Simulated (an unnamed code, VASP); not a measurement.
**Cross-check of Pd2Au (Pd-Au-Pd stack, (100) layers) between VASP and the unnamed code**

Wanted: the spread between two codes on one cell, functional and k mesh. Of the first pair: The structure shown is the start of the unnamed-code relaxation below; VASP solves that cell, so the two are compared at the walk's first step.

Calculated with the unnamed code; plane waves, with VASP 6.6.1 beside it; PBE.

## 1. Starting point

The cell holds 3 atoms: 2 Pd and 1 Au. Its edges and angles: a = 2.885 Å, b = 2.885 Å, c = 31.960 Å, α = 90.0°, β = 90.0°, γ = 90.0°. It derives from Pd2Au. Vacuum lies along c. The height across the vacuum is the one that the program set for its solve, not the one typed.

## 2. The unnamed code: relaxation, PBE

The unnamed code runs on its default PAW (the set named soft_2) files.

The two programs are compared at the cell with which this relaxation starts, whose forces are those of its first step.

Input file input.yaml:

```yaml
crystal:
  lattice:
    - [2.885, 0.0, 0.0]
    - [0.0, 2.885, 0.0]
    - [0.0, 0.0, 15.08]
  atoms:
    - { symbol: Pd, position: [0.0, 0.0, 0.36472149] }
    - { symbol: Au, position: [0.5, 0.5, 0.5] }
    - { symbol: Pd, position: [0.0, 0.0, 0.63527851] }
  periodic: [true, true, false]
kpoints:
  mp_grid: { grid: [10, 10, 1] }
hamiltonian:
  xc: pbe
scf:
  occupations: { method: gaussian, width: 0.1 }
output:
  forces: true
  stress: true
  eigenvalues: true
  write_density: true
  write_potential: true
  elf: true
  volumetric_format: npy
relax:
  adjacent_minimum: "off"
  f_tol: 0.005
  max_steps: 80
  cell: { stress_2d_tol: 0.02 }
```

The run is started by

```sh
> dft run input.yaml --threads 4 --pin off --max-ram 16384MiB --backend cpu --events-out ev --progress --plain --runs-dir out
```

Numbers of over 12 decimals in the logs are rounded to 6 here.

The program printed:

```text
Warning: crystal.periodic: the lattice vector that does not repeat stood 0.000° off the slab's normal, 15.080 Å along it as the deck builds it. The run solves the slab on a vector along the normal, 31.960 Å long, with every atom where it was (on the deck's vector they left 11.00 Å outside them, and the widest stretch free of ions among them is 2.04 Å). A fractional position that the run reports is one of the run's ce [...]
crystal.periodic: the lattice vector that does not repeat stood 0.000° off the slab's normal, 15.080 Å along it as the deck builds it. The run solves the slab on a vector along the normal, 31.960 Å long, with every atom where it was (on the deck's vector they left 11.00 Å outside them, and the widest stretch free of ions among them is 2.04 Å). A fractional position that the run reports is one of the run's cell, which [...]
Engine: dft, aarch64-unknown-linux-gnu
Pseudopotentials: kind: paw
Pseudopotential: Pd, paw, valence charge 18, recommended cutoff 420 eV (normal), Pd.paw
Pseudopotential: Au, paw, valence charge 19, recommended cutoff 420 eV (normal), Au.paw
Functional definition: PBE
  parameter kappa = 0.804
  parameter beta = 0.066725
  exchange = pbe_x(kappa = kappa, mu = beta*pi^2/3)
  correlation = pbe_c(beta = beta)
Crystal: 3 atoms, lattice volume = 266.010 Å³
Basis set: ecut = 420 eV, 5175 PW (Γ), exchange–correlation on 40×40×432 points (8 copies of the dense FFT grid, shifted against one another)
Bands: 33, of which v1, the nominal top of the filled ones, is band 28 counted from 1 (27 counted from 0)
Symmetry: 16 space group operations
Space group: P4/mmm (ITA 123), of the structure as read, at distance tolerance 6.4e-5 Å
k-points: 21 of 100
Non-local potential: Pd, projectors of the file, l = 0: 2, l = 1: 2, l = 2: 2, l = 3: 1
Non-local potential: Au, projectors of the file, l = 0: 3, l = 1: 2, l = 2: 2, l = 3: 1
PAW form: soft (Blöchl's): semilocal exchange-correlation on the pseudo side does not see the compensation charge
PAW one-centre angular grid: Pd, 590 points (default); XC on 64 Gauss nodes
PAW one-centre angular grid: Au, 590 points (default); XC on 64 Gauss nodes
Initial density: superposition of atomic densities (neutral atoms: chi_scale 0, normalization atom), corrected by the library's trained network
Initial wavefunctions: pseudopotential atomic-orbital guess
Functional: x = pbe(κ = 0.804, μ = 0.219515), c = pbe(β = 0.066725)
SCF iter   1: F=—  HF=-27093.491165 eV  |F-HF|=—  |Δ(HF+E_count)|=         —  Δρ=4.98e-3  dr2=4.23e-2  ethr=1.77e-3  ⟨swp⟩=14.2  Hψ=5180  notcnv=0
preconditioner: auto → LDOS  [metal: Δε(μ)=0.049 eV  Ē_g=6.628 eV  σ=0.100 eV  W_gap=0.27  n_scr=20 (ndim 8)  ℏωp=12.7 eV  f_vac=0.756  D(μ)=4.12/eV (n_scr^D=16)  β→1.0]
SCF iter   2: F=—  HF=-27093.494826 eV  |F-HF|=—  |Δ(HF+E_count)|=   3.66e-3  Δρ=3.29e-3  dr2=3.01e-2  ethr=7.69e-5  ⟨swp⟩=3.0  Hψ=1850  notcnv=0  defer=18
[...]
Crystal: 3 atoms, lattice volume = 238.656 Å³
Basis set: ecut = 420 eV, 4743 PW (Γ), exchange–correlation on 40×40×432 points (8 copies of the dense FFT grid, shifted against one another)
iter 1 solved again at ethr=2.35e-6 eV; its pass at ethr=3.10e-3 eV (dr2=1.29e-3 eV) is discarded
SCF iter   1: F=—  HF=-27093.674892 eV  |F-HF|=—  |Δ(HF+E_count)|=         —  Δρ=8.10e-4  dr2=1.19e-3  ethr=2.35e-6  ⟨swp⟩=4.3  Hψ=4304  notcnv=0
preconditioner: auto → LDOS  [metal: Δε(μ)=0.049 eV  Ē_g=7.200 eV  σ=0.100 eV  W_gap=0.27  n_scr=20 (ndim 8)  ℏωp=13.4 eV  f_vac=0.750  D(μ)=2.57/eV (n_scr^D=14)  β→1.0]
SCF iter   2: F=—  HF=-27093.675327 eV  |F-HF|=—  |Δ(HF+E_count)|=   4.34e-4  Δρ=6.96e-4  dr2=3.73e-3  ethr=2.16e-6  ⟨swp⟩=3.0  Hψ=1522  notcnv=0  recentre
SCF iter   3: F=—  HF=-27093.674602 eV  |F-HF|=—  |Δ(HF+E_count)|=   7.24e-4  Δρ=2.26e-4  dr2=8.07e-5  ethr=2.16e-6  ⟨swp⟩=3.2  Hψ=1493  notcnv=0
SCF iter   4: F=—  HF=-27093.674597 eV  |F-HF|=—  |Δ(HF+E_count)|=   5.27e-6  Δρ=3.69e-5  dr2=3.34e-6  ethr=1.47e-7  ⟨swp⟩=3.3  Hψ=1452  notcnv=0
SCF iter   5: F=—  HF=-27093.674597 eV  |F-HF|=—  |Δ(HF+E_count)|=   2.67e-7  Δρ=1.04e-5  dr2=2.00e-7  ethr=6.07e-9  ⟨swp⟩=3.8  Hψ=1590  notcnv=0
SCF iter   6: F=-27093.674597 eV  HF=-27093.674597 eV  |F-HF|=2.25e-8  |Δ(HF+E_count)|=   7.45e-8  Δρ=2.88e-6  dr2=1.45e-8  ethr=1.64e-10  ⟨swp⟩=21.0  Hψ=7823  notcnv=0
SCF 5 converged in 6 iterations: F = -27093.674597 eV  dr2 = 1.45e-8
relax step   5: F+E_penalty+E_count = -27093.67459696 eV  Δ(F+E_penalty+E_count) = -8.444e-4 eV  max|allowed force component| = 2.709e-3 eV/Å  Δτ_max = 0.0127 Å  P = -0.023 N/m  Ω = 238.656 Å³  energy of the carried Pulay correction = +2.066e-3 eV  fix = [c, alpha, beta]  reactions: c +0.000 N/m  (6 SCF iters, dr2 threshold 9.04e-8 eV, accepted)
[...]
relax step   6: F+E_penalty+E_count = -27093.67461239 eV  Δ(F+E_penalty+E_count) = -1.543e-5 eV  max|allowed force component| = 4.281e-5 eV/Å  Δτ_max = 0.0013 Å  P = -0.002 N/m  Ω = 238.541 Å³  energy of the carried Pulay correction = +2.075e-3 eV  fix = [c, alpha, beta]  reactions: c +0.000 N/m  (6 SCF iters, dr2 threshold 6.47e-10 eV, accepted)
[...]
relax step   7: F+E_penalty+E_count = -27093.67181854 eV  Δ(F+E_penalty+E_count) = +2.794e-3 eV  max|allowed force component| = 3.423e-4 eV/Å  Δτ_max = 0.0000 Å  P = +0.017 N/m  Ω = 238.541 Å³  fix = [c, alpha, beta]  reactions: c +0.000 N/m  stress off target by 1.72e-2 N/m on what of the cell is left free  SCF on the basis re-selected at this cell (its energy is not comparable with the rows above)  (8 SCF iters)
basis re-selected at this cell: Δ(F+E_penalty+E_count) = +2.794e-3 eV, ΔP = +0.020 N/m vs the last step (what re-selecting the basis moved, of the pressure what is left beyond the Pulay correction that the steps carried, after the strain that the cell walked since its last selection, with what the two solves' SCF thresholds leave and, on support functions, any second-order correction that the steps lacked; it is no m [...]
SCF converged after 8 iterations
Free energy (F): -27093.671819 eV
Harris-Foulkes:  -27093.671819 eV  (|F-HF|=3.64e-12)
Internal energy: -27093.658969 eV  (E = F + TS)
E sigma→0 (E₀):  -27093.665394 eV
Entropy (-TS):   -0.012849 eV (-4.283 meV/atom)
Fermi energy:    -5.151202 eV
--- Per-component energies (eV) ---
  E_band       = -1833.657900
  E_kinetic    = 1633.071928
  E_local      = -223906.019491  (includes V_loc(G=0)·N_el)
  E_nonlocal   = 511.216793
  E_hartree    = 110823.383713
  E_xc         = -563.067169
  E_vxc        = -695.194778  (∫ρ·V_xc dr)
  E_paw        = -17209.231133  (= ΣΔE_a)
  E_vpaw       = -1023.501502  (= ΣTr[D̂ρ^β])
  E_aug_tail   = 0.001862  (compensation charges beyond the density's cutoff)
  E_ewald      = 101616.984528
  E_smearing   = -0.012849  (= −TS)
  E_closure    = 0.000000  (closes the sum)
  Σ components = -27093.671819   (vs F -27093.671819, Δ=0.00e0)
--- Forces (eV/Å), atoms counted from 1 ---
  atom   1  Pd     0.00000000     0.00000000    -0.00034235
  atom   2  Au    -0.00000000    -0.00000000     0.00000000
  atom   3  Pd     0.00000000     0.00000000     0.00034235
  max |Σ_I F_I| component: 7.78e-27 eV/Å
--- 2D stress c σ (N/m, compression-positive) ---
        0.017198      -0.000000       0.000000
       -0.000000       0.017198       0.000000
        0.000000       0.000000       0.000000
  P = ½ c Tr σ = 0.0172 N/m
--- Band table (eV; the first three rows and the last of 21) ---
  k-point 0: bands = [... 24 lower, -5.8017, -5.3050, -5.3050, -5.1598, -5.1111, -5.0493, -3.3443, -0.1279, ... 1 higher]
  k-point 1: bands = [... 24 lower, -5.7314, -5.7052, -5.3966, -5.2434, -5.1903, -4.5845, -2.6905, 0.0646, ... 1 higher]
  k-point 2: bands = [... 24 lower, -5.8625, -5.6715, -5.6213, -5.5053, -5.2678, -3.7827, -1.4368, 0.6369, ... 1 higher]
  k-point 20: bands = [... 24 lower, -5.3984, -4.2344, -4.2341, -0.6801, -0.6801, 2.4625, 2.7288, 2.7288, ... 1 higher]
--- Relaxed structure (6 steps of the walk, 6 accepted, 1 SCFs on fresh bases) ---
  F+E_penalty+E_count = -27093.67181854 eV   max|allowed force component| = 3.423e-4 eV/Å   (the final SCF, on the basis selected at the relaxed cell)
  cell:  # Å, volume = 238.5408 Å³
    - [2.731983, 0, 0.0]
    - [0, 2.731983, 0.0]
    - [0.0, 0.0, 31.9599997232]
  atoms:
    - { symbol: Pd, position: [0, 0, 0.169243] }
    - { symbol: Au, position: [0.5, 0.5, 0.235920] }
    - { symbol: Pd, position: [0, 0, 0.302597] }
```

Elapsed: 27 s, on 4 threads of Arm Neoverse V1, shared host; peak memory 0.64 GiB.

## 3. VASP: single point, PBE, start cell, pair 1

The same cell, functional, mesh and smearing now go to VASP, with its own data sets.

Lines of VASP's logs that name or quote its potential files are left out.

Input file INCAR:

```
SYSTEM = Pd2Au
PREC = Accurate
ENCUT = 400
EDIFF = 1E-06
NELM = 120
ISMEAR = 0
SIGMA = 0.1
LREAL = .FALSE.
ALGO = Normal
GGA = PE
NBANDS = 21
LASPH = .TRUE.
LORBIT = 11
LWAVE = .FALSE.
LCHARG = .FALSE.
ISIF = 2
LDIPOL = .TRUE.
IDIPOL = 3
DIPOL = 0.5 0.5 0.236
LVHAR = .TRUE.
GGA_COMPAT = .FALSE.
NELMDL = -8
KPAR = 2
```

Input file POSCAR:

```
Pd2Au
1.0
    2.8850000000      0.0000000000      0.0000000000
    0.0000000000      2.8850000000      0.0000000000
    0.0000000000      0.0000000000     31.9600000000
Pd Au
2 1
Direct
    0.0000000000      0.0000000000      0.1720901126
    0.0000000000      0.0000000000      0.2997496871
    0.5000000000      0.5000000000      0.2359198999
```

Input file KPOINTS:

```
Automatic mesh
0
Gamma
10 10 1
0 0 0
```

The projector-augmented-wave data sets are Pd and Au (PBE family, release 64).

The run is started by

```sh
> mpirun -np 2 vasp_std
```

The program printed:

```text
[banner, memory and clock lines left out]
running    2 mpi-ranks, on    1 nodes
 distrk:  each k-point on    1 cores,    2 groups
 distr:  one band on    1 cores,    1 groups

 POSCAR found type information on POSCAR PdAu
 POSCAR found :  2 types and       3 ions
 LDA part: xc-table for (Slater+PW92), standard interpolation
 POSCAR, INCAR and KPOINTS ok, starting setup
 FFT: planning ... GRIDC
 FFT: planning ... GRID_SOFT
 FFT: planning ... GRID
 WAVECAR not read
 entering main loop
       N       E                     dE             d eps       ncg     rms          rms(c)
DAV:   1     0.189635543837E+03    0.18964E+03   -0.98034E+03   887   0.901E+02
DAV:   2    -0.114777010615E+01   -0.19078E+03   -0.17765E+03  1301   0.201E+02
DAV:   3    -0.127183981185E+02   -0.11571E+02   -0.10705E+02  1048   0.537E+01
DAV:   4    -0.129743869550E+02   -0.25599E+00   -0.24949E+00  1017   0.835E+00
DAV:   5    -0.129809341883E+02   -0.65472E-02   -0.65443E-02  1137   0.134E+00
DAV:   6    -0.129811611854E+02   -0.22700E-03   -0.22699E-03  1209   0.239E-01
DAV:   7    -0.129811700200E+02   -0.88347E-05   -0.88341E-05  1100   0.408E-02
DAV:   8    -0.129811705092E+02   -0.48917E-06   -0.48919E-06   896   0.894E-03    0.947E+00
DAV:   9    -0.125384977527E+02    0.44267E+00   -0.82015E+00   897   0.301E+01    0.105E+01
DAV:  10    -0.122024020051E+02    0.33610E+00   -0.76742E-01   912   0.981E+00    0.611E+00
DAV:  11    -0.121271316414E+02    0.75270E-01   -0.26606E-01   918   0.459E+00    0.160E+00
DAV:  12    -0.121219072717E+02    0.52244E-02   -0.17252E-02  1036   0.119E+00    0.481E-01
DAV:  13    -0.121209182807E+02    0.98899E-03   -0.22583E-03   977   0.437E-01    0.155E-01
DAV:  14    -0.121206090554E+02    0.30923E-03   -0.14036E-03   977   0.441E-01    0.491E-02
[...]
DAV:  19    -0.121207822917E+02   -0.91074E-04   -0.48652E-06   783   0.973E-03    0.398E-03
DAV:  20    -0.121208462256E+02   -0.63934E-04   -0.26763E-06   708   0.442E-03    0.192E-03
DAV:  21    -0.121208618561E+02   -0.15631E-04   -0.58572E-07   653   0.474E-03    0.642E-04
DAV:  22    -0.121208766699E+02   -0.14814E-04   -0.78021E-07   639   0.220E-03    0.396E-04
DAV:  23    -0.121208811189E+02   -0.44489E-05   -0.13712E-07   589   0.112E-03    0.399E-04
DAV:  24    -0.121208846686E+02   -0.35498E-05   -0.15429E-07   610   0.113E-03    0.174E-04
DAV:  25    -0.121208862342E+02   -0.15656E-05   -0.40718E-08   646   0.676E-04    0.872E-05
DAV:  26    -0.121208868368E+02   -0.60260E-06   -0.14725E-08   636   0.380E-04
   1 F= -.12120887E+02 E0= -.12109480E+02  d E =-.228127E-01
```

From OUTCAR (step 3):

```text
ion  position               nearest neighbor table
   1  0.000  0.000  0.172-   3 2.88   3 2.88   3 2.88   3 2.88
   2  0.000  0.000  0.300-   3 2.88   3 2.88   3 2.88   3 2.88
   3  0.500  0.500  0.236-   2 2.88   2 2.88   2 2.88   2 2.88   1 2.88   1 2.88   1 2.88   1 2.88

  LATTYP: Found a simple tetragonal cell.
 ALAT       =     2.8850000000
 C/A-ratio  =    11.0779896014

 Subroutine GETGRP returns: Found 16 space group operations
 (whereof  8 operations were pure point group operations)

The static configuration has the point symmetry C_4v.
 The point group associated with its full space group is D_4h.

 Found     21 irreducible k-points:

   k-points           NKPTS =     21   k-points in BZ     NKDIM =     21   number of bands    NBANDS=     21

   dimension x,y,z NGX =    20 NGY =   20 NGZ =  210
   dimension x,y,z NGXF=    40 NGYF=   40 NGZF=  420

   ENCUT  =  400.0 eV  29.40 Ry    5.42 a.u.   4.70  4.70 52.12*2*pi/ulx,y,z

   NELECT =      31.0000    total number of electrons

 k-points in reciprocal lattice and weights: Automatic mesh
   0.00000000  0.00000000  0.00000000       0.010
   0.10000000  0.00000000  0.00000000       0.040
   0.20000000  0.00000000  0.00000000       0.040
   0.30000000  0.00000000  0.00000000       0.040
   0.40000000  0.00000000  0.00000000       0.040
   0.50000000  0.00000000  0.00000000       0.020
   0.10000000  0.10000000  0.00000000       0.040
   0.20000000  0.10000000  0.00000000       0.080
   0.30000000  0.10000000  0.00000000       0.080
[...]
0.50000000  0.40000000  0.00000000       0.040
   0.50000000  0.50000000  0.00000000       0.010

 dipolmoment           0.000000      0.000000      0.000000 electrons x Angstroem

 average (electrostatic) potential at core
       1 -81.9273       2 -81.9273       3 -75.5315

 E-fermi :  -2.6002

 k-point     1 :       0.0000    0.0000    0.0000
  band No.  band energies     occupation
    ...
     13      -3.2620      2.00000
     14      -2.7536      1.96987
     15      -2.7177      1.90320
     16      -2.7177      1.90320
     17      -2.6656      1.64466
     18      -2.1232      0.00000
     19      -0.1710      0.00000
     20       2.3781      0.00000
     21       2.5548      0.00000

 k-point     2 :       0.1000    0.0000    0.0000
  band No.  band energies     occupation
    ...
     13      -3.1945      2.00000
     14      -2.9914      2.00000
     15      -2.9050      1.99998
     16      -2.7626      1.97833
     17      -2.6539      1.55233
     18      -1.7572      0.00000
     19       0.3198      0.00000
     20       2.5555      0.00000
     21       2.7485      0.00000

 k-point     3 :       0.2000    0.0000    0.0000
  band No.  band energies     occupation
    ...
     13      -3.1560      2.00000
     14      -3.1004      2.00000
     15      -3.0764      2.00000
     16      -2.9168      1.99999
     17      -2.6760      1.71613
     18      -1.0083      0.00000
     19       1.3613      0.00000
     20       3.0852      0.00000
     21       3.3248      0.00000

  Total       -3.6582589     -3.6582589     -1.4327420      0.0000000      0.0000000      0.0000000
  in kB      -22.0336587    -22.0336587     -8.6293915      0.0000000      0.0000000      0.0000000
  external PRESSURE =     -17.5655696 kB  Pullay stress =       0.0000000 kB

  energy-cutoff  :      400.00
  volume of cell :      266.01
      direct lattice vectors                 reciprocal lattice vectors
     2.885000000  0.000000000  0.000000000     0.346620451  0.000000000  0.000000000
     0.000000000  2.885000000  0.000000000     0.000000000  0.346620451  0.000000000
     0.000000000  0.000000000 31.960000000     0.000000000  0.000000000  0.031289111

 POSITION                                       TOTAL-FORCE (eV/Angst)
 -----------------------------------------------------------------------------------
      0.00000      0.00000      5.50000         0.000000      0.000000      0.322352
      0.00000      0.00000      9.58000        -0.000000     -0.000000     -0.322352
      1.44250      1.44250      7.54000         0.000000      0.000000     -0.000000
 -----------------------------------------------------------------------------------
    total drift:                                0.000000      0.000000     -0.000029

  FREE ENERGIE OF THE ION-ELECTRON SYSTEM (eV)
  ---------------------------------------------------
  free  energy   TOTEN  =       -12.1208868368 eV

  energy  without entropy=      -12.0980741346  energy(sigma->0) =      -12.10948049

 vacuum level on the upper side and lower side of the slab         2.519         2.519

 total charge
# of ion       s       p       d       tot
------------------------------------------
    1        0.364   0.222   8.566   9.153
    2        0.364   0.222   8.566   9.153
    3        0.542   0.332   8.717   9.590
--------------------------------------------------
tot          1.270   0.776  25.849  27.895

[... 3 further parts left out ...]
```

The run ends at a pressure of -1.76 GPa, with forces up to 0.32 eV/Å.

## 4. Comparison

Known differences besides the potentials themselves: the unnamed code cuts the interaction across the vacuum, VASP repeats the sheet with a dipole correction (LDIPOL); the data sets hold 55 valence electrons in the unnamed code (on its default PAW (the set named soft_2) files) and 31 in VASP; the cutoff is 420 eV in the unnamed code and 400 eV in VASP. Total energies have different zeros and are not compared.

Forces (eV/Å; atoms numbered as in POSCAR):

```csv
atom,"unnamed code x, y, z","VASP x, y, z"
Pd1,"0.000, 0.000, 0.316","0.000, 0.000, 0.322"
Pd2,"0.000, 0.000, -0.316","0.000, 0.000, -0.322"
Au3,"0.000, 0.000, 0.000","0.000, 0.000, 0.000"
```

The forces differ by 2.9 meV/Å r.m.s., which is 1.9 % of the r.m.s. force of 0.152 eV/Å (both taken over all components). Where the cell holds vacuum, a pressure given here is an average over it and none of the material.

## 5. The unnamed code: relaxation, PBE

This run makes the geometry at which the two programs are then compared.

The structure compared here is the end of the unnamed-code relaxation.

This is the run of step 2 again, met here at its other cell.

[end of part 1 of 2]

[Lines on the potential files, build, host, timing and source positions are cut from VASP's logs without a mark.]

[Logs are printed without paths, hosts, clocks, repeated set-up lines and the standing remarks that a program may print on its own settings, such as how far it seeks lower states.]

[Hosts, paths, dates, database ids (printed as entryN), source tags and the programs' standing remarks are cut or masked in the printed files.]

[VASP runs that did not converge can be left out without a line of their own.]
